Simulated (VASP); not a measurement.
These are PBE GGA, VASP's PBE PAW potentials (set 64) (plane waves; VASP 6.6.1) values and carry that method's errors.

VASP input:

INCAR:
```
ALGO = Normal
EDIFF = 1E-6
ENCUT = 520
GGA = PE
ISMEAR = 0
LASPH = .TRUE.
LCHARG = .FALSE.
LREAL = .FALSE.
LWAVE = .TRUE.
NELM = 100
PREC = Accurate
SIGMA = 0.05
SYSTEM = CaO
```

File KPOINTS:
```
Automatic mesh
0
G
  8 8 8
```

**POSCAR**
```
CaO
1
    0.0000000000     2.3951065687     2.3951065687
    2.3951065687     0.0000000000     2.3951065687
    2.3951065687     2.3951065687     0.0000000000
Ca O
1 1
Direct
  0.0000000000   0.0000000000   0.0000000000
  0.5000000000   0.5000000000   0.5000000000
```

POTCAR, in this order: Ca_sv O (PBE.64 set). Program: vasp_std.

Task: What will the output report for the number of irreducible k-points (NKPTS), largest plane-wave count, number of space-group operations, FFT grid (NGX, NGY, NGZ)?

Result: 
The number of irreducible k-points (NKPTS) is 29, the largest plane-wave count is 754 and the number of space-group operations is 48. The FFT grid (NGX, NGY, NGZ) is 28 × 28 × 28.

The compound is CaO in the rock salt structure. The cell is held fixed and is not at the PBE minimum: a pressure of about 3.4 GPa remains.
